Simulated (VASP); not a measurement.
Write the native input for VASP 6.6.1 that does the following.

- Task: density of states
- Functional: PBE
- Potentials or basis: VASP PAW PBE potentials, release 64 (Ta_pv, Al, O)
- Cutoff: 520 eV
- k mesh: 8 × 8 × 8
- Occupations: gaussian, width 0.1 eV
- Spin: no spin polarisation
- k mesh for the DOS: 12 × 12 × 12
- Occupations for the DOS: tetrahedron
- Further INCAR settings: ALGO = Normal; EDIFF = 1e-07

TaAlO3:

```xyz
10
Lattice="2.4400 1.4087 5.0076 -2.4400 1.4087 5.0076 0.0000 -2.8174 5.0076" Properties=species:S:1:pos:R:3 pbc="T T T"
Ta    0.0000    0.0000    9.8735
Ta    0.0000    0.0000    5.1494
Al    0.0000    0.0000   12.7152
Al    0.0000    0.0000    2.3076
O     1.7396    0.0576    8.6079
O    -0.9197    1.4777    8.6079
O    -0.8199   -1.5353    8.6079
O    -1.7396   -0.0576    6.4149
O     0.9197   -1.4777    6.4149
O     0.8199    1.5353    6.4149
```

The cell was built by a generator and needn't be a form met in nature.

One way to write it, as run:

POSCAR

```
TaAlO3
1.0
    2.4399670000      1.4087160000      5.0076100000
   -2.4399670000      1.4087160000      5.0076100000
    0.0000000000     -2.8174320000      5.0076100000
Ta Al O
2 2 6
Direct
    0.6572300000      0.6572300000      0.6572300000
    0.3427700000      0.3427700000      0.3427700000
    0.8463930000      0.8463930000      0.8463930000
    0.1536070000      0.1536070000      0.1536070000
    0.9362760000      0.2233330000      0.5593570000
    0.5593570000      0.9362760000      0.2233330000
    0.2233330000      0.5593570000      0.9362760000
    0.0637240000      0.7766670000      0.4406430000
    0.4406430000      0.0637240000      0.7766670000
    0.7766670000      0.4406430000      0.0637240000
```

INCAR.step1

```
PREC = Accurate ; ENCUT = 520
EDIFF = 1E-7 ; ISMEAR = 0
SIGMA = 0.1 ; LREAL = False
LASPH = True ; NELM = 60
ALGO = Normal ; ISIF = 2
LWAVE = False ; LCHARG = True
LMAXMIX = 4 ; GGA = PE
KPAR = 4
```

KPOINTS.step1

```
Automatic mesh
0
Gamma
  8 8 8
```

INCAR.step2

```
PREC = Accurate ; ENCUT = 520
EDIFF = 1E-7 ; ISMEAR = -5
SIGMA = 0.1 ; LREAL = False
LASPH = True ; NELM = 60
ALGO = Normal ; ISIF = 2
LWAVE = False ; LCHARG = False
LMAXMIX = 4 ; GGA = PE
LORBIT = 11 ; KPAR = 4
NEDOS = 1001 ; ICHARG = 11
```

KPOINTS.step2

```
Automatic mesh
0
Gamma
  12 12 12
```

Potentials or basis: VASP PAW PBE potentials, release 64 (Ta_pv, Al, O).

The run is started by

```sh
$ cat potpaw_PBE.64/Ta_pv/POTCAR potpaw_PBE.64/Al/POTCAR potpaw_PBE.64/O/POTCAR > POTCAR
$ cp INCAR.step1 INCAR
$ cp KPOINTS.step1 KPOINTS
$ mpirun -np 4 vasp_std > vasp.out
$ cp INCAR.step2 INCAR
$ cp KPOINTS.step2 KPOINTS
$ mpirun -np 4 vasp_std > vasp.out
```

It gave:

The valence electrons inside the program's atomic spheres are Ta 8.85; Al 0.70; O 5.11.

It took 8 min on 4 MPI ranks on Intel(R) Xeon(R) Platinum 8559C (Emerald Rapids), with other jobs on the host, peak memory 1 GiB a rank.
